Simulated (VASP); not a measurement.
# Sn5Ge3Te8 (R-3m) in VASP: notebook

The runs below take Sn5Ge3Te8 through relaxation of cell and atoms, with PBEsol.

Program: VASP 6.6.1. These are calculated values, not measurements. Logs are shortened: lines on timing, memory, paths and dates and some standing lists are left out, and cuts for length are marked.

**1. Starting point**

Symmetry: R-3m, No. 166, trigonal system. The conventional cell has a = 8.756 Å, b = 8.756 Å, c = 21.447 Å, α = 90.00°, β = 90.00°, γ = 120.00°. Ge (site symmetry 2/m) is surrounded by 6 Te at 3.10 Å. Sn (site symmetry -3m) has 6 Te at 3.10 Å as nearest neighbours. Sn (site symmetry -3m) has 6 Te at 3.10 Å as nearest neighbours. Around Sn (site symmetry 2/m) lie 6 Te at 3.10 Å. Around Te (site symmetry m) lie 2 Ge at 3.10 Å and 4 Sn at 3.10 Å. Te (site symmetry 3m) is surrounded by 3 Ge at 3.10 Å and 3 Sn at 3.10 Å.

The cell was built by a generator and needn't be a form met in nature.

**2. Relaxation of cell and atoms, PBEsol**

INCAR reads:

```
SYSTEM = Sn5Ge3Te8
ALGO = Normal
EDIFF = 1E-6
EDIFFG = -0.01
ENCUT = 600
GGA = PS
IBRION = 2
ISIF = 3
ISMEAR = 0
KPAR = 4
LASPH = .True.
LCHARG = .False.
LREAL = .False.
LWAVE = .False.
NELM = 80
NSW = 90
PREC = Accurate
SIGMA = 0.03
```

KPOINTS reads:

```
k-points
0
Gamma
  6 6 5
  0 0 0
```

POSCAR reads:

```
Sn5Ge3Te8
1.0
   -6.1912002800      6.1912002800      0.0000000000
   -6.1912002800      0.0000000000      6.1912002800
    0.0000000000      6.1912002800      6.1912002800
Ge Sn Te
3 5 8
Direct
    0.0000000000      0.0000000000      0.0000000000
    0.5000000000      0.0000000000      0.0000000000
    0.0000000000      0.5000000000      0.0000000000
    0.0000000000      0.0000000000      0.5000000000
    0.5000000000      0.5000000000      0.0000000000
    0.5000000000      0.0000000000      0.5000000000
    0.0000000000      0.5000000000      0.5000000000
    0.5000000000      0.5000000000      0.5000000000
    0.7500000000      0.7500000000      0.7500000000
    0.2500000000      0.7500000000      0.7500000000
    0.7500000000      0.2500000000      0.7500000000
    0.7500000000      0.7500000000      0.2500000000
    0.2500000000      0.2500000000      0.7500000000
    0.2500000000      0.7500000000      0.2500000000
    0.7500000000      0.2500000000      0.2500000000
    0.2500000000      0.2500000000      0.2500000000
```

Potentials or basis: VASP PAW PBE potentials, release 64 (Ge_d, Sn_d, Te).

Run with:

```
$ cat potpaw_PBE.64/Ge_d/POTCAR potpaw_PBE.64/Sn_d/POTCAR potpaw_PBE.64/Te/POTCAR > POTCAR
$ mpirun -np 4 vasp_std > vasp.out
```

OUTCAR:

```text
SYSTEM = Sn5Ge3Te8
   EDIFF = 1E-6
   EDIFFG = -0.01
   ENCUT = 600
   GGA = PS
   IBRION = 2
   ISIF = 3
   ISMEAR = 0
   LASPH = .True.
   LREAL = .False.
   NELM = 80
   NSW = 90
   PREC = Accurate

 ion  position               nearest neighbor table
   1  0.000  0.000  0.000-  10 3.10  11 3.10  12 3.10  13 3.10  14 3.10  15 3.10
   2  0.500  0.000  0.000-   9 3.10  11 3.10  12 3.10  13 3.10  14 3.10  16 3.10
   3  0.000  0.500  0.000-   9 3.10  10 3.10  12 3.10  13 3.10  15 3.10  16 3.10
   4  0.000  0.000  0.500-   9 3.10  10 3.10  11 3.10  14 3.10  15 3.10  16 3.10
   5  0.500  0.500  0.000-   9 3.10  10 3.10  11 3.10  14 3.10  15 3.10  16 3.10
   6  0.500  0.000  0.500-   9 3.10  10 3.10  12 3.10  13 3.10  15 3.10  16 3.10
[... 8 lines left out ...]
  15  0.750  0.250  0.250-   1 3.10   3 3.10   4 3.10   5 3.10   6 3.10   8 3.10
  16  0.250  0.250  0.250-   2 3.10   3 3.10   4 3.10   5 3.10   6 3.10   7 3.10

  LATTYP: Found a face centered cubic cell.
 ALAT       =    12.3824005600

  Lattice vectors:

 A1 = (  -6.1912002800,   6.1912002800,   0.0000000000)
 A2 = (  -6.1912002800,   0.0000000000,   6.1912002800)
 A3 = (   0.0000000000,   6.1912002800,   6.1912002800)

Analysis of symmetry for initial positions (statically):
=====================================================================
 Subroutine PRICEL returns:
 Original cell was already a primitive cell.

 Routine SETGRP: Setting up the symmetry group for a
 face centered cubic supercell.

 Subroutine GETGRP returns: Found 12 space group operations
 (whereof  4 operations were pure point group operations)
 out of a pool of 48 trial point group operations.

The static configuration has the point symmetry C_2h.
 The point group associated with its full space group is D_3d.

Analysis of symmetry for dynamics (positions and initial velocities):
=====================================================================
 Subroutine PRICEL returns:
 Original cell was already a primitive cell.

 Routine SETGRP: Setting up the symmetry group for a
 face centered cubic supercell.

 Subroutine GETGRP returns: Found 12 space group operations
 (whereof  4 operations were pure point group operations)
 out of a pool of 48 trial point group operations.

The dynamic configuration has the point symmetry C_2h.
 The point group associated with its full space group is D_3d.

 Subroutine INISYM returns: Found 12 space group operations
 (whereof  4 operations are pure point group operations),
 and found     1 'primitive' translations

----------------------------------------------------------------------------------------

                                     Primitive cell

[... 155 lines left out ...]
   ISMEAR =     0;   SIGMA  =   0.03  broadening in eV -4-tet -1-fermi 0-gaus
   EFERMI_NEDOS =   21; number of points for ismear=-14 and -15
   IALGO  =     38    algorithm
   IMIX   =      4    mixing-type and parameters
     AMIX     =   0.40;   BMIX     =  1.00
     AMIX_MAG =   1.60;   BMIX_MAG =  1.00
  volume/ion in A,a.u.               =      29.66       200.18
  Fermi-wavevector in a.u.,A,eV,Ry     =   1.139366  2.153090 17.662474  1.298155
  Thomas-Fermi vector in A             =   2.276070
   LORBIT       =      0    0 simple, 1 ext, 2 COOP (PROOUT), +10 PAW based schemes
   GGA     = PS    functional components
   LHFCALC =     F    Hartree Fock is set to
   AEXX    =    0.0000 exact exchange contribution
   IVDW    =     0    specifies the selected vdW correction
   LEPSILON=     F    determine dielectric tensor
   LRPA    =     F    only Hartree local field effects (RPA)
 conjugate gradient relaxation of ions
 non-spin polarized calculation
 Gauss-broadening in eV      SIGMA  =   0.03
  energy-cutoff  :      600.00
  volume of cell :      474.63
 maximum number of plane-waves:     15905
 NGX is ok and might be reduce to    70
   NGX = 35   NGY = 35   NGZ = 35

--------------------------------------- Ionic step        1  -------------------------------------------

 number of electron     160.0000029 magnetization

 Free energy of the ion-electron system (eV)
  ---------------------------------------------------
  ext. energy  EPLUGINS =         0.00000000
  ---------------------------------------------------
  free energy    TOTEN  =       -67.14439294 eV

  energy without entropy =      -67.14409842  energy(sigma->0) =      -67.14424568

------------------------ aborting loop because EDIFF is reached ----------------------------------------

  FORCE on cell =-STRESS in cart. coord.  units (eV):
  Direction    XX          YY          ZZ          XY          YZ          ZX
  --------------------------------------------------------------------------------------
  -------------------------------------------------------------------------------------
  Total       -2.2867037     -2.2867037     -2.2867037     -0.0504636     -0.0504636     -0.0504636
  in kB       -7.7190867     -7.7190867     -7.7190867     -0.1703469     -0.1703469     -0.1703469
  external PRESSURE =      -7.7190867 kB  Pullay stress =       0.0000000 kB
[... 337 lines left out ...]
--------------------------------------- Ionic step        8  -------------------------------------------

 number of electron     159.9999990 magnetization

 Free energy of the ion-electron system (eV)
  ---------------------------------------------------
  ext. energy  EPLUGINS =         0.00000000
  ---------------------------------------------------
  free energy    TOTEN  =       -67.43801111 eV

  energy without entropy =      -67.43777128  energy(sigma->0) =      -67.43789120

 E-fermi :   6.8136     XC(G=0):  -9.8510

 val. band max:        6.8078438122   @ k =   0.0000   0.0000   0.0000
 cond. band min:       6.8338845343   @ k =   0.0000   0.0000   0.0000
 fundamental gap:      0.0260407221
 Fermi energy:         6.8135996329

 k-point     1 :       0.0000    0.0000    0.0000
  band No.  band energies     occupation
      1     -18.2990      2.00000
      2     -18.2989      2.00000
      3     -18.2989      2.00000
      4     -18.2970      2.00000
      5     -18.2966      2.00000
      6     -18.2966      2.00000
[... 2269 lines left out ...]
     91       9.4225      0.00000
     92       9.5074      0.00000

 [... further k-points ...]

 [bands above 92 left out]

------------------------ aborting loop because EDIFF is reached ----------------------------------------

  FORCE on cell =-STRESS in cart. coord.  units (eV):
  Direction    XX          YY          ZZ          XY          YZ          ZX
  --------------------------------------------------------------------------------------
  -------------------------------------------------------------------------------------
  Total       -0.0572056     -0.0572056     -0.0572056      0.0838832      0.0838832      0.0838832
  in kB       -0.1970821     -0.1970821     -0.1970821      0.2889905      0.2889905      0.2889905
  external PRESSURE =      -0.1970821 kB  Pullay stress =       0.0000000 kB
[... 31 lines left out ...]
  FREE ENERGIE OF THE ION-ELECTRON SYSTEM (eV)
  ---------------------------------------------------
  free  energy   TOTEN  =       -67.4380111132 eV

  energy  without entropy=      -67.4377712775  energy(sigma->0) =      -67.43789120

 reached required accuracy - stopping structural energy minimisation
```

CONTCAR:

```text
Sn5Ge3Te8
   1.00000000000000
    -6.1482312419282765    6.1482312419282765   -0.0000000000000000
    -6.1482312419282765   -0.0000000000000000    6.1482312419282765
     0.0020883759579082    6.1503196178861828    6.1503196178861828
  Ge              Sn              Te
     3     5     8
Direct
     0.0000000000000000    1.0000000000000000    0.0000000000000000
     0.5000000000000000    1.0000000000000000    0.0000000000000000
     0.0000000000000000    0.5000000000000000    0.0000000000000000
     0.0000000000000000    1.0000000000000000    0.5000000000000000
     0.5000000000000000    0.5000000000000000    0.0000000000000000
     0.5000000000000000    1.0000000000000000    0.5000000000000000
[... 8 lines left out ...]
     0.7622901656057742    0.2499968117451542    0.2377162109039173
     0.2499968117451542    0.2499968117451542    0.2377162109039173

  0.00000000E+00  0.00000000E+00  0.00000000E+00
  0.00000000E+00  0.00000000E+00  0.00000000E+00
  0.00000000E+00  0.00000000E+00  0.00000000E+00
  0.00000000E+00  0.00000000E+00  0.00000000E+00
  0.00000000E+00  0.00000000E+00  0.00000000E+00
  0.00000000E+00  0.00000000E+00  0.00000000E+00
[... 8 lines left out ...]
  0.00000000E+00  0.00000000E+00  0.00000000E+00
  0.00000000E+00  0.00000000E+00  0.00000000E+00
```

Wall time 2.3 h (4 MPI ranks of Intel Xeon Platinum 8375C at 2.90GHz (Ice Lake), shared host); peak memory 2.4 GiB.

What came out:

| Item | Value |
| --- | --- |
| Free energy | -67.4380 eV |
| Relaxed volume | 29.07 Å³/atom |
| Relaxed cell | a = 8.695 Å, b = 8.695 Å, c = 8.698 Å, α = 60.01°, β = 60.01°, γ = 60.00° |
| Space group after relaxing (to 0.05 Å) | R-3m (No. 166) |
| Energy gained by relaxing | 18.4 meV/atom |
| Ionic steps | 8 |
| Pressure after relaxing | 0.0 GPa |
| Largest force after relaxing | 0.004 eV/Å |
| Band gap on the k mesh | 0.03 eV, direct |

Forces on the atoms (eV/Å):
```
Ge   0.000  0.000  0.000
Ge   0.000  0.000  0.000
Ge   0.000  0.000  0.000
Sn   0.000  0.000  0.000
Sn   0.000  0.000  0.000
Sn   0.000  0.000  0.000
Sn   0.000  0.000  0.000
Sn   0.000  0.000  0.000
Te   0.000  0.001  0.001
Te   0.001  0.000  0.001
Te   0.001  0.001  0.000
Te   0.002  0.002  0.002
Te  -0.002 -0.002 -0.002
Te  -0.001 -0.001  0.000
Te  -0.001  0.000 -0.001
Te   0.000 -0.001 -0.001
```

Step by step:
```csv
step,energy change (eV),largest force (eV/Å),pressure (GPa),volume (Å³)
1,0.0000,0.6695,-0.77,474.63
2,-0.1355,0.5340,0.14,464.88
3,-0.1837,0.3517,1.36,453.65
4,-0.2616,0.1555,0.84,457.65
5,-0.2896,0.0378,0.34,461.81
6,-0.2896,0.0471,0.31,462.02
7,-0.2935,0.0120,0.05,464.45
8,-0.2936,0.0037,-0.02,465.05
```

Final structure:
```
Ge Sn Te
1.0
    -6.14823    6.14823    0.00000
    -6.14823    0.00000    6.14823
     0.00209    6.15032    6.15032
Ge Sn Te
3 5 8
Direct
  0.00000 0.00000 0.00000
  0.50000 0.00000 0.00000
  0.00000 0.50000 0.00000
  0.00000 0.00000 0.50000
  0.50000 0.50000 0.00000
  0.50000 0.00000 0.50000
  0.00000 0.50000 0.50000
  0.50000 0.50000 0.50000
  0.75000 0.75000 0.76228
  0.23771 0.75000 0.76228
  0.75000 0.23771 0.76228
  0.75613 0.75613 0.23160
  0.24387 0.24387 0.76840
  0.25000 0.76229 0.23772
  0.76229 0.25000 0.23772
  0.25000 0.25000 0.23772
```

Caveat: the PAW data sets were made with another functional, which shifts forces and pressure a little; spin-orbit coupling is left out, which moves the levels of the heavy elements; an odd mesh through Γ misses points on the zone boundary, where band edges often lie.

**3. Relaxation of cell and atoms, PBEsol**

This run uses another cell than the first one, of 29.07 Å³/atom, 0.980 times its volume.

INCAR, as its differences from that of step 2:

```diff
@@ -2,4 +2,4 @@
 ALGO = Normal
-EDIFF = 1E-6
-EDIFFG = -0.01
+EDIFF = 1E-7
+EDIFFG = -0.005
 ENCUT = 600
```

KPOINTS is that of step 2.

POSCAR reads:

```
Sn5Ge3Te8                               
1.0
   -6.1482312419      6.1482312419     -0.0000000000
   -6.1482312419     -0.0000000000      6.1482312419
    0.0020883760      6.1503196179      6.1503196179
  Ge              Sn              Te            
     3     5     8
Direct
     0.0000000000000000    1.0000000000000000    0.0000000000000000
     0.5000000000000000    1.0000000000000000    0.0000000000000000
     0.0000000000000000    0.5000000000000000    0.0000000000000000
     0.0000000000000000    1.0000000000000000    0.5000000000000000
     0.5000000000000000    0.5000000000000000    0.0000000000000000
     0.5000000000000000    1.0000000000000000    0.5000000000000000
     0.0000000000000000    0.5000000000000000    0.5000000000000000
     0.5000000000000000    0.5000000000000000    0.5000000000000000
     0.7500031882548457    0.7500031882548457    0.7622837890960829
     0.2377098343942257    0.7500031882548457    0.7622837890960829
     0.7500031882548457    0.2377098343942257    0.7622837890960829
     0.7561335598459237    0.7561335598459237    0.2315993204622291
     0.2438664401540763    0.2438664401540763    0.7684006795377710
     0.2499968117451542    0.7622901656057742    0.2377162109039173
     0.7622901656057742    0.2499968117451542    0.2377162109039173
     0.2499968117451542    0.2499968117451542    0.2377162109039173
```

Potentials or basis: VASP PAW PBE potentials, release 64 (Ge_d, Sn_d, Te).

Run with:

```
$ cat potpaw_PBE.64/Ge_d/POTCAR potpaw_PBE.64/Sn_d/POTCAR potpaw_PBE.64/Te/POTCAR > POTCAR
$ mpirun -np 4 vasp_std > vasp.out
```

It took 39 min on 4 MPI ranks of Intel Xeon Platinum 8375C at 2.90GHz (Ice Lake), shared host; peak memory 2.3 GiB.

Results (log left out):

```
Free energy                            : -67.4374 eV
Relaxed volume                         : 29.05 Å³/atom
Relaxed cell                           : a = 8.691 Å, b = 8.691 Å, c = 8.699 Å, α = 60.03°, β = 60.03°, γ = 60.00°
Space group after relaxing (to 0.05 Å) : R-3m (No. 166)
Energy gained by relaxing              : 0.0 meV/atom
Ionic steps                            : 2
Pressure after relaxing                : 0.0 GPa
Band gap on the k mesh                 : 0.03 eV, direct
```

Forces in eV/Å, atoms in the order of the input:
```
Ge   0.000  0.000  0.000
Ge   0.000  0.000  0.000
Ge   0.000  0.000  0.000
Sn   0.000  0.000  0.000
Sn   0.000  0.000  0.000
Sn   0.000  0.000  0.000
Sn   0.000  0.000  0.000
Sn   0.000  0.000  0.000
Te   0.000  0.001  0.001
Te   0.001  0.000  0.001
Te   0.001  0.001  0.000
Te   0.001  0.001  0.001
Te  -0.001 -0.001 -0.001
Te  -0.001 -0.001  0.000
Te  -0.001  0.000 -0.001
Te   0.000 -0.001 -0.001
```

Step by step:
| step | energy change (eV) | largest force (eV/Å) | pressure (GPa) | volume (Å³) |
| --- | --- | --- | --- | --- |
| 1 | 0.0000 | 0.0037 | -0.02 | 465.05 |
| 2 | -0.0001 | 0.0024 | 0.00 | 464.81 |

Final structure:
```yaml
crystal:
  lattice:
    - [-6.14558, 6.14558, 0.00000]
    - [-6.14558, 0.00000, 6.14558]
    - [0.00523, 6.15081, 6.15081]
  atoms:
    - { symbol: Ge, position: [0.00000, 0.00000, 0.00000] }
    - { symbol: Ge, position: [0.50000, 0.00000, 0.00000] }
    - { symbol: Ge, position: [0.00000, 0.50000, 0.00000] }
    - { symbol: Sn, position: [0.00000, 0.00000, 0.50000] }
    - { symbol: Sn, position: [0.50000, 0.50000, 0.00000] }
    - { symbol: Sn, position: [0.50000, 0.00000, 0.50000] }
    - { symbol: Sn, position: [0.00000, 0.50000, 0.50000] }
    - { symbol: Sn, position: [0.50000, 0.50000, 0.50000] }
    - { symbol: Te, position: [0.75000, 0.75000, 0.76229] }
    - { symbol: Te, position: [0.23770, 0.75000, 0.76229] }
    - { symbol: Te, position: [0.75000, 0.23770, 0.76229] }
    - { symbol: Te, position: [0.75613, 0.75613, 0.23162] }
    - { symbol: Te, position: [0.24387, 0.24387, 0.76838] }
    - { symbol: Te, position: [0.25000, 0.76230, 0.23771] }
    - { symbol: Te, position: [0.76230, 0.25000, 0.23771] }
    - { symbol: Te, position: [0.25000, 0.25000, 0.23771] }
```

Levels at points of the mesh, in eV from the valence-band top:
| k point | band 76 | band 77 | band 78 | band 79 | band 80 | band 81 | band 82 | band 83 | band 84 | band 85 |
| --- | --- | --- | --- | --- | --- | --- | --- | --- | --- | --- |
| (0.00, 0.00, 0.00) | -1.68 | -0.20 | -0.16 | -0.16 | 0.00 | 0.03 | 0.03 | 0.03 | 0.17 | 0.17 |
| (0.50, 0.00, 0.00) | -1.95 | -1.94 | -1.93 | -1.06 | -0.82 | 1.46 | 1.47 | 1.57 | 1.58 | 1.63 |
| (0.50, 0.50, 0.00) | -1.16 | -1.16 | -0.90 | -0.80 | -0.67 | 0.67 | 0.78 | 0.78 | 0.83 | 0.89 |

Caveat: the PAW data sets were made with another functional, which shifts forces and pressure a little; spin-orbit coupling is left out, which moves the levels of the heavy elements; an odd mesh through Γ misses points on the zone boundary, where band edges often lie.
